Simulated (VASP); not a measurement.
Method: PBE GGA, VASP's PBE PAW potentials (set 64) (plane waves; VASP).

A VASP calculation is set up with these files.

KPOINTS:
```
Automatic mesh
0
Gamma
5 3 5
0 0 0
```

**POSCAR**
```
TiO2
1
    5.1491200000     0.0000000000     0.0000000000
    0.0000000000     9.1942000000     0.0000000000
    0.0000000000     0.0000000000     5.4591200000
Ti O
8 16
Direct
  0.1379100000   0.3710300000   0.4025800000
  0.8620900000   0.6289700000   0.5974200000
  0.3620900000   0.6289700000   0.9025800000
  0.6379100000   0.3710300000   0.0974200000
  0.6379100000   0.1289700000   0.5974200000
  0.3620900000   0.8710300000   0.4025800000
  0.8620900000   0.8710300000   0.0974200000
  0.1379100000   0.1289700000   0.9025800000
  0.4647100000   0.2697100000   0.3899900000
  0.5352900000   0.7302900000   0.6100100000
  0.0352900000   0.7302900000   0.8899900000
  0.9647100000   0.2697100000   0.1100100000
  0.9647100000   0.2302900000   0.6100100000
  0.0352900000   0.7697100000   0.3899900000
  0.5352900000   0.7697100000   0.1100100000
  0.4647100000   0.2302900000   0.8899900000
  0.8166300000   0.0104800000   0.8511900000
  0.1833700000   0.9895200000   0.1488100000
  0.6833700000   0.9895200000   0.3511900000
  0.3166300000   0.0104800000   0.6488100000
  0.3166300000   0.4895200000   0.1488100000
  0.6833700000   0.5104800000   0.8511900000
  0.1833700000   0.5104800000   0.6488100000
  0.8166300000   0.4895200000   0.3511900000
```

INCAR:
```
SYSTEM  =  TiO2
PREC  =  Accurate; ENCUT  =  400; LREAL  =  Auto
LASPH  =  .TRUE.
EDIFF  =  1E-05; NELM  =  100; ALGO  =  Normal
LMAXMIX  =  4
ISMEAR  =  -1; SIGMA  =  0.01
GGA  =  PE
ISIF  =  2
LWAVE  =  .FALSE.; LCHARG  =  .FALSE.
```

POTCAR, in this order: Ti_sv O (PBE.64 set). Program: vasp_std.

At this cut-off the stress carries a Pulay error, which pulls relaxed volumes low.

Task: What does the run give for the energy per atom (σ→0), pressure, largest force, band gap (on the k-mesh)?

Result: 
```json
{
 "energy per atom (σ→0)": "-8.969 eV/atom",
 "band gap (on the k-mesh)": "2.29 eV",
 "pressure": "-2.06 GPa",
 "largest_force": "0.107 eV/Å"
}
```

OSZICAR:
```
...
DAV:  10    -0.215249427896E+03    0.46782E-02   -0.64440E-01  6273   0.315E+00    0.552E-01
DAV:  11    -0.215245425735E+03    0.40022E-02   -0.52029E-02  5712   0.904E-01    0.201E-01
DAV:  12    -0.215245920758E+03   -0.49502E-03   -0.28741E-03  5781   0.236E-01    0.105E-01
DAV:  13    -0.215245906269E+03    0.14490E-04   -0.12180E-03  6072   0.129E-01    0.416E-02
DAV:  14    -0.215245895605E+03    0.10664E-04   -0.16968E-04  5501   0.570E-02    0.356E-02
DAV:  15    -0.215245882553E+03    0.13052E-04   -0.17290E-04  4896   0.486E-02    0.993E-03
DAV:  16    -0.215245882943E+03   -0.39040E-06   -0.16680E-05  2808   0.176E-02
   1 F= -.21524588E+03 E0= -.21524588E+03  d E =-.341296E-15
```

The structure comes from a computed database's entry for brookite TiO2 (space group Pbca). The cell was not relaxed at this level. The run is one of a series of settings (EDIFF = 1E-05 against the base run), some of them coarse on purpose.
